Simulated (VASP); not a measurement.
Input for VASP

File POSCAR:
```
CeO2
1
    0.0000000000     2.7050000000     2.7050000000
    2.7050000000     0.0000000000     2.7050000000
    2.7050000000     2.7050000000     0.0000000000
Ce O
1 2
Direct
 -0.0129390018   0.0129390018   0.0314232902
  0.2500000000   0.2500000000   0.2500000000
  0.7500000000   0.7500000000   0.7500000000
```

**KPOINTS**
```
Automatic mesh
0
Gamma
5 5 5
0 0 0
```

INCAR:
```
SYSTEM = CeO2
PREC = Accurate
ENCUT = 520
EDIFF = 1E-6
NELM = 100
ALGO = Normal
LREAL = .FALSE.
LASPH = .TRUE.
ISMEAR = 0
SIGMA = 0.05
GGA = PE
LMAXMIX = 6
LWAVE = .FALSE.
LCHARG = .FALSE.
ISIF = 2
IBRION = 2
NSW = 2
EDIFFG = -0.01
```

POTCAR, in this order: Ce O (PBE.64 set). Program: vasp_std.

Output of the run:

File standard output:
```
 POSCAR found type information on POSCAR CeO
 POSCAR found :  2 types and       3 ions
 Reading from existing POTCAR
 Reading from existing POTCAR
 LDA part: xc-table for (Slater+PW92), standard interpolation
 POSCAR, INCAR and KPOINTS ok, starting setup
 WAVECAR not read
 entering main loop
       N       E                     dE             d eps       ncg     rms          rms(c)
DAV:   1     0.230367200181E+03    0.23037E+03   -0.11695E+04  1248   0.200E+03
DAV:   2     0.231743686453E+01   -0.22805E+03   -0.21827E+03  1928   0.313E+02
DAV:   3    -0.301389563767E+02   -0.32456E+02   -0.28281E+02  1544   0.148E+02
DAV:   4    -0.316480646355E+02   -0.15091E+01   -0.15089E+01  2104   0.320E+01
DAV:   5    -0.317145529278E+02   -0.66488E-01   -0.66485E-01  1968   0.608E+00    0.324E+01
DAV:   6    -0.291687601550E+02    0.25458E+01   -0.90186E+01  1872   0.604E+01    0.242E+01
DAV:   7    -0.281050978777E+02    0.10637E+01   -0.17090E+02  1880   0.131E+02    0.225E+01
DAV:   8    -0.273375428918E+02    0.76755E+00   -0.33883E+00  1472   0.208E+01    0.143E+01
DAV:   9    -0.261816943517E+02    0.11558E+01   -0.67920E+00  1888   0.221E+01    0.159E+00
DAV:  10    -0.261682448251E+02    0.13450E-01   -0.25159E-01  2200   0.414E+00    0.114E+00
DAV:  11    -0.261584599077E+02    0.97849E-02   -0.30355E-02  1880   0.167E+00    0.114E+00
DAV:  12    -0.261451579564E+02    0.13302E-01   -0.99815E-02  1352   0.209E+00    0.902E-01
DAV:  13    -0.261463729594E+02   -0.12150E-02   -0.92060E-02  2224   0.318E+00    0.923E-01
DAV:  14    -0.261441423008E+02    0.22307E-02   -0.95980E-03  1536   0.101E+00    0.461E-01
DAV:  15    -0.261438728398E+02    0.26946E-03   -0.14899E-03  2024   0.342E-01    0.214E-01
DAV:  16    -0.261438092903E+02    0.63550E-04   -0.21048E-04  1776   0.131E-01    0.132E-01
DAV:  17    -0.261437682360E+02    0.41054E-04   -0.20001E-04  2160   0.130E-01    0.411E-02
DAV:  18    -0.261437626683E+02    0.55677E-05   -0.26544E-05  1920   0.495E-02    0.110E-02
DAV:  19    -0.261437616612E+02    0.10071E-05   -0.15533E-06  1120   0.138E-02    0.177E-03
DAV:  20    -0.261437616220E+02    0.39217E-07   -0.38370E-07   952   0.651E-03
   1 F= -.26143762E+02 E0= -.26143762E+02  d E =-.261438E+02
 curvature:   0.00 expect dE= 0.000E+00 dE for cont linesearch  0.000E+00
 trial: gam= 0.00000 g(F)=  0.723E-01 g(S)=  0.000E+00 ort = 0.000E+00 (trialstep = 0.100E+01)
 search vector abs. value=  0.723E-01
 bond charge predicted
       N       E                     dE             d eps       ncg     rms          rms(c)
DAV:   1    -0.261236719837E+02    0.20090E-01   -0.16114E+01  1328   0.344E+01    0.977E-01
DAV:   2    -0.261931244980E+02   -0.69453E-01   -0.73370E-01  2104   0.818E+00    0.114E+00
DAV:   3    -0.261968987100E+02   -0.37742E-02   -0.55974E-02  2152   0.153E+00    0.789E-01
DAV:   4    -0.261965236684E+02    0.37504E-03   -0.11024E-02  1968   0.934E-01    0.783E-01
DAV:   5    -0.261952472871E+02    0.12764E-02   -0.74979E-03  1936   0.816E-01    0.222E-01
DAV:   6    -0.261952857414E+02   -0.38454E-04   -0.96127E-04  1648   0.281E-01    0.706E-02
DAV:   7    -0.261952802365E+02    0.55049E-05   -0.16349E-04  1720   0.121E-01    0.289E-02
DAV:   8    -0.261952810021E+02   -0.76559E-06   -0.53926E-05  2328   0.498E-02    0.140E-02
DAV:   9    -0.261952813950E+02   -0.39287E-06   -0.62614E-06  1536   0.199E-02
   2 F= -.26195281E+02 E0= -.26195281E+02  d E =-.515198E-01
 trial-energy change:   -0.051520  1 .order   -0.051783   -0.072257   -0.031308
 step:   1.8223(harm=  1.7646)  dis= 0.04041  next Energy=   -26.208008 (dE=-0.642E-01)
```

### OUTCAR
```
------------------------ aborting loop because EDIFF is reached ----------------------------------------
  FORCE on cell =-STRESS in cart. coord.  units (eV):
  Direction    XX          YY          ZZ          XY          YZ          ZX
  --------------------------------------------------------------------------------------
  Total        1.4134511      1.4327625      1.4371771     -0.0013068      0.0000000      0.0000000
  in kB       57.2083701     57.9899825     58.1686619     -0.0528935      0.0000000      0.0000000
  external PRESSURE =      57.7890048 kB  Pullay stress =       0.0000000 kB
  volume of cell :       39.59
      direct lattice vectors                 reciprocal lattice vectors
     0.000000000  2.705000000  2.705000000    -0.184842884  0.184842884  0.184842884
     2.705000000  0.000000000  2.705000000     0.184842884 -0.184842884  0.184842884
     2.705000000  2.705000000  0.000000000     0.184842884  0.184842884 -0.184842884
 POSITION                                       TOTAL-FORCE (eV/Angst)
 -----------------------------------------------------------------------------------
      0.07565      2.73641      2.70500        -0.403551     -0.164460      0.000000
      1.37468      1.36179      1.35544         0.201776      0.082230     -0.020973
      4.07968      4.06679      4.05456         0.201776      0.082230      0.020973
 -----------------------------------------------------------------------------------
    total drift:                                0.000408      0.000157     -0.000003
  FREE ENERGIE OF THE ION-ELECTRON SYSTEM (eV)
  ---------------------------------------------------
  free  energy   TOTEN  =       -26.1952813950 eV

  energy  without entropy=      -26.1952813950  energy(sigma->0) =      -26.19528139
```
(Selected blocks of OUTCAR.)

Question: Read input and log: which fault does this run have?
A. NSW is too small for the relaxation to finish
B. EDIFFG is positive, so the stop tests the energy change and not the forces
C. POTCAR lists the elements in another order than POSCAR
D. the Γ-only program was given a k-mesh

Answer: A, NSW is too small for the relaxation to finish. The run did not converge; its last values are not results. Against the sound run, the energy per atom (σ→0) increases by 0.004 eV/atom; the pressure goes up by 0.27 GPa; the largest force rises by 0.435 eV/Å; the band gap rises by 0.01 eV.

To mend it, set NSW = 40.

The mended run (PBE GGA, plane waves, VASP's PBE PAW potentials (set 64)) converges, and its OSZICAR ends with
```
   6 F= -.26207919E+02 E0= -.26207919E+02  d E =-.314405E-03
```

The compound is CeO2 in the fluorite structure. In the starting cell atoms are displaced from their ideal sites. The run is not spin-polarised, so no magnetic state was tried.
